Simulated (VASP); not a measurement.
# SiGeO4 (an interface model) in VASP: single point with PBE

Aim: the single point of SiGeO4 (an interface model) with PBE.

Program: VASP 6.6.1. These are calculated values, not measurements. Logs are shortened: lines on timing, memory, paths and dates and some standing lists are left out, and cuts for length are marked.

**1. The structure**

The cell holds a interface, 24 atoms: a = 4.481 Å, b = 4.481 Å, c = 11.073 Å, α = 90.00°, β = 90.00°, γ = 90.00°.

The cell was built by a generator and needn't be a form met in nature.

**2. Single point, PBE**

Contents of INCAR:

```
SYSTEM = SiGeO4
ALGO = Fast ; EDIFF = 1E-6
ENCUT = 520 ; GGA = PE
ISIF = 2 ; ISMEAR = 0
LASPH = .TRUE. ; LCHARG = .TRUE.
LELF = .TRUE. ; LREAL = Auto
LVHAR = .TRUE. ; LWAVE = .FALSE.
NBANDS = 102 ; NELM = 100
PREC = Accurate ; SIGMA = 0.03
```

Contents of KPOINTS:

```
k-points
0
G
  6 6 4
  0 0 0
```

Contents of POSCAR:

```
SiGeO4
1.0
    4.4811150335      0.0000000000      0.0000000000
    0.0000000000      4.4811150335      0.0000000000
    0.0000000000      0.0000000000     11.0728155323
Ge O Si
4 16 4
Direct
    0.0000000000      0.0000000000      0.0012442230
    0.5000000000      0.5000000000      0.1301299195
    0.0000000000      0.0000000000      0.2637408245
    0.5000000000      0.5000000000      0.3926265210
    0.6860178597      0.6860178597     -0.0033631294
    0.3139821403      0.3139821403     -0.0033631294
    0.8078024009      0.1921975991      0.1319544695
    0.1921975991      0.8078024009      0.1319544695
    0.6921975991      0.6921975991      0.2619162745
    0.3078024009      0.3078024009      0.2619162745
    0.8139821403      0.1860178597      0.3972338734
    0.1860178597      0.8139821403      0.3972338734
    0.6916437429      0.6916437429      0.5218408354
    0.3083562571      0.3083562571      0.5218408354
    0.8149038280      0.1850961720      0.6368809810
    0.1850961720      0.8149038280      0.6368809810
    0.6850961720      0.6850961720      0.7569897630
    0.3149038280      0.3149038280      0.7569897630
    0.8083562571      0.1916437429      0.8720299086
    0.1916437429      0.8083562571      0.8720299086
    0.0000000000      0.0000000000      0.5178147798
    0.5000000000      0.5000000000      0.6383129071
    0.0000000000      0.0000000000      0.7555578369
    0.5000000000      0.5000000000      0.8760559642
```

Potentials or basis: VASP PAW PBE potentials, release 64 (Ge_d, O, Si).

Started as:

```bash
$ cat potpaw_PBE.64/Ge_d/POTCAR potpaw_PBE.64/O/POTCAR potpaw_PBE.64/Si/POTCAR > POTCAR
$ mpirun -np 1 vasp_std > vasp.out
```

OUTCAR:

```text
SYSTEM = SiGeO4
   EDIFF = 1E-6
   ENCUT = 520
   GGA = PE
   ISIF = 2
   ISMEAR = 0
   LASPH = .TRUE.
   LREAL = Auto
   NELM = 100
   PREC = Accurate

 ion  position               nearest neighbor table
   1  0.000  0.000  0.001-  19 1.88  20 1.88   7 1.89   8 1.89   5 1.99   6 1.99  23 2.72   3 2.91

   2  0.500  0.500  0.130-   5 1.89   6 1.89   9 1.90  10 1.90   7 1.95   8 1.95  24 2.81   4 2.91

   3  0.000  0.000  0.264-  11 1.89  12 1.89   7 1.90   8 1.90   9 1.95  10 1.95  21 2.81   1 2.91

   4  0.500  0.500  0.393-  13 1.88  14 1.88   9 1.89  10 1.89  11 1.99  12 1.99  22 2.72   2 2.91

   5  0.686  0.686  0.997-  24 1.78   2 1.89   1 1.99
   6  0.314  0.314  0.997-  24 1.78   2 1.89   1 1.99
   7  0.808  0.192  0.132-   1 1.89   3 1.90   2 1.95
   8  0.192  0.808  0.132-   1 1.89   3 1.90   2 1.95
   9  0.692  0.692  0.262-   4 1.89   2 1.90   3 1.95
  10  0.308  0.308  0.262-   4 1.89   2 1.90   3 1.95
[... 8 lines left out ...]
  19  0.808  0.192  0.872-  23 1.77   1 1.88  24 1.95
  20  0.192  0.808  0.872-  23 1.77   1 1.88  24 1.95
  21  0.000  0.000  0.518-  15 1.76  16 1.76  11 1.78  12 1.78  13 1.95  14 1.95  23 2.63   3 2.81

  22  0.500  0.500  0.638-  17 1.76  18 1.76  13 1.77  14 1.77  15 2.00  16 2.00  24 2.63   4 2.72

  23  0.000  0.000  0.756-  15 1.76  16 1.76  19 1.77  20 1.77  17 2.00  18 2.00  21 2.63   1 2.72

  24  0.500  0.500  0.876-  17 1.76  18 1.76   5 1.78   6 1.78  19 1.95  20 1.95  22 2.63   2 2.81

  LATTYP: Found a simple tetragonal cell.
 ALAT       =     4.4811150335
 C/A-ratio  =     2.4709956003

  Lattice vectors:

 A1 = (   4.4811150335,   0.0000000000,   0.0000000000)
 A2 = (   0.0000000000,   4.4811150335,   0.0000000000)
 A3 = (   0.0000000000,   0.0000000000,  11.0728155323)

Analysis of symmetry for initial positions (statically):
=====================================================================
 Subroutine PRICEL returns:
 Original cell was already a primitive cell.

 Routine SETGRP: Setting up the symmetry group for a
 simple tetragonal supercell.

 Subroutine GETGRP returns: Found  8 space group operations
 (whereof  4 operations were pure point group operations)
 out of a pool of 16 trial point group operations.

The static configuration has the point symmetry C_2v.
 The point group associated with its full space group is D_2d.

Analysis of symmetry for dynamics (positions and initial velocities):
=====================================================================
 Subroutine PRICEL returns:
 Original cell was already a primitive cell.

 Routine SETGRP: Setting up the symmetry group for a
 simple tetragonal supercell.

 Subroutine GETGRP returns: Found  8 space group operations
 (whereof  4 operations were pure point group operations)
 out of a pool of 16 trial point group operations.

The dynamic configuration has the point symmetry C_2v.
 The point group associated with its full space group is D_2d.

 Subroutine INISYM returns: Found  8 space group operations
 (whereof  4 operations are pure point group operations),
 and found     1 'primitive' translations

----------------------------------------------------------------------------------------

                                     Primitive cell

  volume of cell :     222.3465

  direct lattice vectors                    reciprocal lattice vectors
     4.481115034  0.000000000  0.000000000     0.223158743  0.000000000  0.000000000
     0.000000000  4.481115034  0.000000000     0.000000000  0.223158743  0.000000000
     0.000000000  0.000000000 11.072815532     0.000000000  0.000000000  0.090311267

  length of vectors
     4.481115034  4.481115034 11.072815532     0.223158743  0.223158743  0.090311267

  position of ions in fractional coordinates (direct lattice)
     0.000000000  0.000000000  0.001244223
     0.500000000  0.500000000  0.130129919
     0.000000000  0.000000000  0.263740824
     0.500000000  0.500000000  0.392626521
     0.686017860  0.686017860  0.996636871
     0.313982140  0.313982140  0.996636871
[... 16 lines left out ...]
     0.000000000  0.000000000  0.755557837
     0.500000000  0.500000000  0.876055964

  ion indices of the primitive-cell ions
   primitive index   ion index
                 1           1
                 2           2
                 3           3
                 4           4
                 5           5
                 6           6
[... 16 lines left out ...]
                23          23
                24          24

----------------------------------------------------------------------------------------

 KPOINTS: k-points

Automatic generation of k-mesh.
 Grid dimensions read from file:
 generate k-points for:    6    6    4

 Generating k-lattice:

  Cartesian coordinates                     Fractional coordinates (reciprocal lattice)
     0.037193124  0.000000000  0.000000000     0.166666667  0.000000000  0.000000000
     0.000000000  0.037193124  0.000000000     0.000000000  0.166666667  0.000000000
     0.000000000  0.000000000  0.022577817     0.000000000  0.000000000  0.250000000

  Length of vectors
     0.037193124  0.037193124  0.022577817

  Shift w.r.t. Gamma in fractional coordinates (k-lattice)
     0.000000000  0.000000000  0.000000000

 Subroutine IBZKPT returns following result:
 ===========================================

 Found     30 irreducible k-points:

 Following reciprocal coordinates:
            Coordinates               Weight
  0.000000  0.000000  0.000000      1.000000
  0.166667  0.000000  0.000000      4.000000
  0.333333  0.000000  0.000000      4.000000
  0.500000  0.000000  0.000000      2.000000
  0.166667  0.166667  0.000000      4.000000
  0.333333  0.166667  0.000000      8.000000
[... 16 lines left out ...]
  0.333333  0.000000  0.500000      4.000000
  0.500000  0.000000  0.500000      2.000000
 [... further k-points ...]
   k-points           NKPTS =     30   k-points in BZ     NKDIM =     30   number of bands    NBANDS=    102
   number of dos      NEDOS =    301   number of ions     NIONS =     24
   total plane-waves  NPLWV = 108864
   dimension x,y,z NGX =    36 NGY =   36 NGZ =   84
   dimension x,y,z NGXF=    72 NGYF=   72 NGZF=  168
   ions per type =               4  16   4
   NGX,Y,Z   is equivalent  to a cutoff of  13.36, 13.36, 12.61 a.u.
   NGXF,Y,Z  is equivalent  to a cutoff of  26.71, 26.71, 25.22 a.u.
 SYSTEM =  SiGeO4
   PREC   = accura    normal or accurate (medium, high low for compatibility)
   ISTART =      0    job   : 0-new  1-cont  2-samecut
   ICHARG =      2    charge: 1-file 2-atom 10-const
   ISPIN  =      1    spin polarized calculation?
   LNONCOLLINEAR =      F non collinear calculations
   LSORBIT =      F    spin-orbit coupling
   LASPH  =      T    aspherical Exc in radial PAW
   ENCUT  =  520.0 eV  38.22 Ry    6.18 a.u.   8.33  8.33 20.59*2*pi/ulx,y,z
   NELM   =    100;   NELMIN=  2; NELMDL= -5     # of ELM steps
   EDIFF  = 0.1E-05   stopping-criterion for ELM
   LREAL  =      T    real-space projection
   EDIFFG = 0.1E-04   stopping-criterion for IOM
   NSW    =      0    number of steps for IOM
   IBRION =     -1    ionic relax: 0-MD 1-quasi-New 2-CG
   NFREE  =      0    steps in history (QN), initial steepest desc. (CG)
   ISIF   =      2    stress and relaxation
   ISYM   =      2    0-nonsym 1-usesym 2-fastsym
   POTIM  = 0.5000    time-step for ionic-motion
   TEBEG  =    0.0;   TEEND  =   0.0 temperature during run
   PSTRESS=    0.0 pullay stress
   NELECT =     168.0000    total number of electrons
   NUPDOWN=      -1.0000    fix difference up-down
   EMIN   =  10.00;   EMAX   =-10.00  energy-range for DOS
   EFERMI =   0.00;   METHOD = LEGACY
   ISMEAR =     0;   SIGMA  =   0.03  broadening in eV -4-tet -1-fermi 0-gaus
   EFERMI_NEDOS =   21; number of points for ismear=-14 and -15
   IALGO  =     68    algorithm
   IMIX   =      4    mixing-type and parameters
     AMIX     =   0.40;   BMIX     =  1.00
     AMIX_MAG =   1.60;   BMIX_MAG =  1.00
  volume/ion in A,a.u.               =       9.26        62.52
  Fermi-wavevector in a.u.,A,eV,Ry     =   1.491081  2.817734 30.250131  2.223322
  Thomas-Fermi vector in A             =   2.603781
   LORBIT       =      0    0 simple, 1 ext, 2 COOP (PROOUT), +10 PAW based schemes
   GGA     = PE    functional components
   LHFCALC =     F    Hartree Fock is set to
   AEXX    =    0.0000 exact exchange contribution
   IVDW    =     0    specifies the selected vdW correction
   LEPSILON=     F    determine dielectric tensor
   LRPA    =     F    only Hartree local field effects (RPA)
 non-spin polarized calculation
 RMM-DIIS sequential band-by-band and
 Gauss-broadening in eV      SIGMA  =   0.03
  energy-cutoff  :      520.00
  volume of cell :      222.35
 maximum number of plane-waves:      6045
 NGX is ok and might be reduce to    36
   NGX = 17   NGY = 17   NGZ = 41

 number of electron     167.9999981 magnetization

 Free energy of the ion-electron system (eV)
  ---------------------------------------------------
  ext. energy  EPLUGINS =         0.00000000
  ---------------------------------------------------
  free energy    TOTEN  =      -168.79026240 eV

  energy without entropy =     -168.79026240  energy(sigma->0) =     -168.79026240

 E-fermi :   6.0808     XC(G=0): -11.7495

 val. band max:        5.8598890908   @ k =   0.0000   0.0000   0.0000
 cond. band min:       7.9550842893   @ k =   0.0000   0.0000   0.0000
 fundamental gap:      2.0951951985
 Fermi energy:         6.0807947038

 k-point     1 :       0.0000    0.0000    0.0000
  band No.  band energies     occupation
      1     -18.8244      2.00000
      2     -18.7440      2.00000
      3     -18.7440      2.00000
      4     -18.6607      2.00000
      5     -18.6278      2.00000
      6     -18.5931      2.00000
[... 88 lines left out ...]
     95      14.9684      0.00000
     96      15.0961      0.00000

 k-point     2 :       0.1667    0.0000    0.0000
  band No.  band energies     occupation
      1     -18.8195      2.00000
      2     -18.7625      2.00000
      3     -18.7462      2.00000
      4     -18.6432      2.00000
      5     -18.6387      2.00000
      6     -18.5945      2.00000
[... 2266 lines left out ...]
     95      14.1724      0.00000
     96      14.1745      0.00000

 [... further k-points ...]

 [bands above 96 left out]

------------------------ aborting loop because EDIFF is reached ----------------------------------------

  FORCE on cell =-STRESS in cart. coord.  units (eV):
  Direction    XX          YY          ZZ          XY          YZ          ZX
  --------------------------------------------------------------------------------------
  -------------------------------------------------------------------------------------
  Total      -11.2417084    -11.2417084     -0.4493802     -0.0000000      0.0000000      0.0000000
  in kB      -81.0051529    -81.0051529     -3.2381301     -0.0000000      0.0000000      0.0000000
  external PRESSURE =     -55.0828120 kB  Pullay stress =       0.0000000 kB

 VOLUME and BASIS-vectors are now :
 -----------------------------------------------------------------------------
  energy-cutoff  :      520.00
  volume of cell :      222.35
      direct lattice vectors                 reciprocal lattice vectors
     4.481115034  0.000000000  0.000000000     0.223158743  0.000000000  0.000000000
     0.000000000  4.481115034  0.000000000     0.000000000  0.223158743  0.000000000
     0.000000000  0.000000000 11.072815532     0.000000000  0.000000000  0.090311267

 POSITION                                       TOTAL-FORCE (eV/Angst)
 -----------------------------------------------------------------------------------
      0.00000      0.00000      0.01378        -0.000000     -0.000000     -0.000696
      2.24056      2.24056      1.44090        -0.000000     -0.000000      0.002334
      0.00000      0.00000      2.92035        -0.000000     -0.000000     -0.002334
      2.24056      2.24056      4.34748        -0.000000     -0.000000      0.000696
      3.07412      3.07412     11.03558         0.009647      0.009647      0.004891
      1.40699      1.40699     11.03558        -0.009647     -0.009647      0.004891
[... 16 lines left out ...]
      0.00000      0.00000      8.36615        -0.000000     -0.000000      0.008933
      2.24056      2.24056      9.70041        -0.000000     -0.000000      0.013340
 -----------------------------------------------------------------------------------
    total drift:                               -0.000001     -0.000001      0.000217

  FREE ENERGIE OF THE ION-ELECTRON SYSTEM (eV)
  ---------------------------------------------------
  free  energy   TOTEN  =      -168.7902624043 eV

  energy  without entropy=     -168.7902624043  energy(sigma->0) =     -168.79026240
```

Wall time 21 min (1 thread of Intel Xeon Platinum 8488C (Sapphire Rapids), shared host); peak memory 0.59 GiB.

Results:

- Free energy: -168.7903 eV
- Pressure: -5.5 GPa
- Largest force: 0.037 eV/Å
- Band gap on the k mesh: 2.10 eV, direct

Forces in eV/Å, atoms in the order of the input:
```
Ge   0.000  0.000 -0.001
Ge   0.000  0.000  0.002
Ge   0.000  0.000 -0.002
Ge   0.000  0.000  0.001
O    0.010  0.010  0.005
O   -0.010 -0.010  0.005
O   -0.006  0.006  0.001
O    0.006 -0.006  0.001
O    0.006  0.006 -0.001
O   -0.006 -0.006 -0.001
O   -0.010  0.010 -0.005
O    0.010 -0.010 -0.005
O    0.022  0.022 -0.008
O   -0.022 -0.022 -0.008
O   -0.026  0.026 -0.002
O    0.026 -0.026 -0.002
O    0.026  0.026  0.002
O   -0.026 -0.026  0.002
O   -0.022  0.022  0.008
O    0.022 -0.022  0.008
Si   0.000  0.000 -0.013
Si   0.000  0.000 -0.009
Si   0.000  0.000  0.009
Si   0.000  0.000  0.013
```

Stress tensor (GPa, compression positive):
```
-8.10  0.00  0.00
 0.00 -8.10  0.00
 0.00  0.00 -0.32
```
